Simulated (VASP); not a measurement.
Level of theory: PBE GGA with D3 dispersion (Becke-Johnson damping), VASP's PBE PAW potentials (set 64) (plane waves; VASP).

A VASP calculation is set up with these files.

### INCAR
```
ISMEAR=0
ALGO=Normal   ! blocked Davidson
LASPH=.TRUE.   ! aspherical one-centre terms
CSHIFT=0.1
LOPTICS=.TRUE.
IVDW=12   ! D3, Becke-Johnson
PREC=Accurate
NEDOS=1001   ! DOS grid
ENCUT=400   ! plane-wave cut-off (eV)
LCHARG=.FALSE.
LMAXMIX=4   ! l cut-off of mixed one-centre charges
EDIFF=1E-7
LWAVE=.FALSE.
NBANDS=93
SIGMA=0.01
LREAL=.FALSE.
NELM=100   ! most electronic steps
SYSTEM=MoSe2
GGA=PE   ! PBE
```

File POSCAR:
```
MoSe2
1
    3.2755407287     0.0000000000    -0.0000000000
   -1.6377703643     2.8367019487    -0.0000000000
   -0.0000000000    -0.0000000000    12.7051636465
Se Mo
4 2
Direct
  0.3333330000   0.6666670000   0.6180638594
  0.6666670000   0.3333330000   0.1180638594
  0.3333330000   0.6666670000   0.8819361406
  0.6666670000   0.3333330000   0.3819361406
  0.3333330000   0.6666670000   0.2500000000
  0.6666670000   0.3333330000   0.7500000000
```

### KPOINTS
```
Automatic
0
G
  18 18 4
0 0 0
```

POTCAR, in this order: Se Mo_sv (PBE.64 set). Program: vasp_std.

Output

OUTCAR:
```
 ion  position               nearest neighbor table
   1  0.333  0.667  0.618-   6 2.53   6 2.53   6 2.53
   2  0.667  0.333  0.118-   5 2.53   5 2.53   5 2.53
   3  0.333  0.667  0.882-   6 2.53   6 2.53   6 2.53
   4  0.667  0.333  0.382-   5 2.53   5 2.53   5 2.53
   5  0.333  0.667  0.250-   2 2.53   4 2.53   2 2.53   4 2.53   2 2.53   4 2.53
   6  0.667  0.333  0.750-   1 2.53   3 2.53   1 2.53   3 2.53   1 2.53   3 2.53
  LATTYP: Found a hexagonal cell.
 ALAT       =     3.2755407287
 C/A-ratio  =     3.8787988607
 Subroutine PRICEL returns:
 Original cell was already a primitive cell.
 Subroutine GETGRP returns: Found 24 space group operations
The static configuration has the point symmetry D_3d.
 The point group associated with its full space group is D_6h.
The dynamic configuration has the point symmetry D_3d.
 Subroutine INISYM returns: Found 24 space group operations
 Subroutine IBZKPT returns following result:
 Found    111 irreducible k-points:

 Following reciprocal coordinates:
            Coordinates               Weight
  0.000000  0.000000  0.000000      1.000000
  0.055556  0.000000  0.000000      6.000000
  0.111111  0.000000  0.000000      6.000000
  0.166667  0.000000  0.000000      6.000000
  0.222222  0.000000  0.000000      6.000000
  0.277778  0.000000  0.000000      6.000000
  0.333333  0.000000  0.000000      6.000000
  0.388889  0.000000  0.000000      6.000000
  0.444444  0.000000  0.000000      6.000000
  0.500000  0.000000  0.000000      3.000000
  0.055556  0.055556  0.000000      6.000000
  0.111111  0.055556  0.000000     12.000000
  0.166667  0.055556  0.000000     12.000000
  0.222222  0.055556  0.000000     12.000000
  0.277778  0.055556  0.000000     12.000000
  0.333333  0.055556  0.000000     12.000000
  0.388889  0.055556  0.000000     12.000000
  0.444444  0.055556  0.000000     12.000000
  0.111111  0.111111  0.000000      6.000000
  0.166667  0.111111  0.000000     12.000000
  0.222222  0.111111  0.000000     12.000000
  0.277778  0.111111  0.000000     12.000000
  0.333333  0.111111  0.000000     12.000000
  0.388889  0.111111  0.000000     12.000000
  0.444444  0.111111  0.000000      6.000000
  0.166667  0.166667  0.000000      6.000000
  0.222222  0.166667  0.000000     12.000000
  0.277778  0.166667  0.000000     12.000000
  0.333333  0.166667  0.000000     12.000000
  0.388889  0.166667  0.000000     12.000000
  0.222222  0.222222  0.000000      6.000000
  0.277778  0.222222  0.000000     12.000000
  0.333333  0.222222  0.000000     12.000000
  0.388889  0.222222  0.000000      6.000000
  0.277778  0.277778  0.000000      6.000000
  0.333333  0.277778  0.000000     12.000000
  0.333333  0.333333  0.000000      2.000000
  0.000000  0.000000  0.250000      2.000000
  0.055556  0.000000  0.250000     12.000000
  0.111111  0.000000  0.250000     12.000000
   k-points           NKPTS =    111   k-points in BZ     NKDIM =    111   number of bands    NBANDS=     93
   number of dos      NEDOS =   1001   number of ions     NIONS =      6
   total plane-waves  NPLWV =  48384
   dimension x,y,z NGX =    24 NGY =   24 NGZ =   84
   dimension x,y,z NGXF=    48 NGYF=   48 NGZF=  168
   ions per type =               4   2
   PREC   = accura    normal or accurate (medium, high low for compatibility)
   ISTART =      0    job   : 0-new  1-cont  2-samecut
   ICHARG =      2    charge: 1-file 2-atom 10-const
   ISPIN  =      1    spin polarized calculation?
   LNONCOLLINEAR =      F non collinear calculations
   LSORBIT =      F    spin-orbit coupling
   INIWAV =      1    electr: 0-lowe 1-rand  2-diag
...
```

### OSZICAR
```
       N       E                     dE             d eps       ncg     rms          rms(c)
DAV:   1     0.439444032037E+03    0.43944E+03   -0.19866E+04 21350   0.426E+02
DAV:   2    -0.252115671532E+02   -0.46466E+03   -0.44236E+03 23933   0.170E+02
DAV:   3    -0.416456978476E+02   -0.16434E+02   -0.16217E+02 24340   0.324E+01
DAV:   4    -0.417256774950E+02   -0.79980E-01   -0.79961E-01 23884   0.227E+00
DAV:   5    -0.417261851748E+02   -0.50768E-03   -0.50767E-03 23813   0.162E-01    0.254E+01
DAV:   6    -0.405467222939E+02    0.11795E+01   -0.20922E+00 23376   0.684E+00    0.776E+00
DAV:   7    -0.402535828930E+02    0.29314E+00   -0.23168E+00 22020   0.476E+00    0.771E+00
DAV:   8    -0.397951748588E+02    0.45841E+00   -0.31366E-01 22309   0.247E+00    0.986E-01
DAV:   9    -0.397945787342E+02    0.59612E-03   -0.36834E-02 23352   0.440E-01    0.596E-01
DAV:  10    -0.397947653574E+02   -0.18662E-03   -0.53765E-04 23244   0.884E-02    0.218E-01
DAV:  11    -0.397949526122E+02   -0.18725E-03   -0.20131E-04 23243   0.346E-02    0.307E-02
DAV:  12    -0.397949527771E+02   -0.16492E-06   -0.10106E-05 23980   0.104E-02    0.208E-02
DAV:  13    -0.397949578873E+02   -0.51102E-05   -0.40106E-06 23173   0.564E-03    0.684E-03
DAV:  14    -0.397949581427E+02   -0.25540E-06   -0.58813E-07 23175   0.182E-03    0.273E-03
DAV:  15    -0.397949581700E+02   -0.27258E-07   -0.10134E-07 21770   0.762E-04
   1 F= -.42678888E+02 E0= -.42678888E+02  d E =-.667544E-33
 imaginary and real dielectric function
```

### OUTCAR
```
------------------------ aborting loop because EDIFF is reached ----------------------------------------
 Edisp (eV)   -2.88393
  FORCE on cell =-STRESS in cart. coord.  units (eV):
  Direction    XX          YY          ZZ          XY          YZ          ZX
  --------------------------------------------------------------------------------------
  Total      -0.01999    -0.01999    -0.07673    -0.00000     0.00000     0.00000
  in kB      -0.27132    -0.27132    -1.04137    -0.00000     0.00000     0.00000
  external pressure =       -0.53 kB  Pullay stress =        0.00 kB
  volume of cell :      118.05
      direct lattice vectors                 reciprocal lattice vectors
     3.275540729  0.000000000  0.000000000     0.305293105  0.176261027  0.000000000
    -1.637770364  2.836701949  0.000000000     0.000000000  0.352522055  0.000000000
     0.000000000  0.000000000 12.705163647     0.000000000  0.000000000  0.078708156
  FREE ENERGIE OF THE ION-ELECTRON SYSTEM (eV)
  ---------------------------------------------------
  free  energy   TOTEN  =       -42.6788877184 eV

  energy  without entropy=      -42.6788877184  energy(sigma->0) =      -42.67888772

 plasma frequency squared (from intraband transitions) (eV^2)
  --------------------------------------------------------------------------------------
       0.000       0.000      -0.000
       0.000       0.000       0.000
       0.000       0.000       0.000

 plasma frequency squared (from interband transitions, int dw w eps(2)(w)) (eV^2)
  --------------------------------------------------------------------------------------
     523.485       0.000       0.000       0.000       0.000       0.000
       0.000      -0.000     523.485       0.000      -0.000      -0.000
       0.000      -0.000      -0.000       0.000     526.367       0.000
```
(Selected blocks of OUTCAR.)

File OUTCAR:
```
 val. band max:        6.7679568987   @ k =   0.0000   0.0000   0.0000

 cond. band min:       7.5203677558   @ k =   0.2222   0.1667   0.0000


 Fermi energy:         6.8479849470

 k-point     1 :       0.0000    0.0000    0.0000
  band No.  band energies     occupation
      1     -54.4322      2.00000
      2     -54.4322      2.00000
      3     -28.6073      2.00000
      4     -28.6064      2.00000
      5     -28.4064      2.00000
      6     -28.4064      2.00000
      7     -28.4062      2.00000
      8     -28.4061      2.00000
      9      -8.1851      2.00000
     10      -7.8011      2.00000
     11      -7.2806      2.00000
     12      -6.7160      2.00000
     13       0.1429      2.00000
     14       1.4826      2.00000
     15       3.1760      2.00000
     16       4.2472      2.00000
     17       4.2472      2.00000
     18       4.2687      2.00000
     19       4.2687      2.00000
     20       5.2263      2.00000
     21       5.2264      2.00000
     22       5.2900      2.00000
     23       5.2901      2.00000
     24       5.5602      2.00000
     25       6.1020      2.00000
     26       6.7680      2.00000
     27       9.2283      0.00000
     28       9.2283      0.00000
     29       9.3197      0.00000
     30       9.3197      0.00000
     31       9.3654      0.00000
     32       9.3655      0.00000
     33       9.6285      0.00000
     34       9.6285      0.00000
     35      12.1377      0.00000
     36      12.6386      0.00000
     37      14.6195      0.00000
     38      15.2561      0.00000
     39      15.4226      0.00000
     40      16.9873      0.00000
     41      16.9873      0.00000
     42      17.4934      0.00000
     43      17.5914      0.00000
     44      17.5915      0.00000
     45      17.7513      0.00000
     46      18.8014      0.00000
     47      18.8014      0.00000
     48      19.2435      0.00000
     49      19.4051      0.00000
     50      19.4051      0.00000
     51      20.3457      0.00000
...
```

The structure comes from a measured MoSe2 entry (P6_3/mmc) of the Crystallography Open Database, whose conditions weren't checked. It was relaxed first.
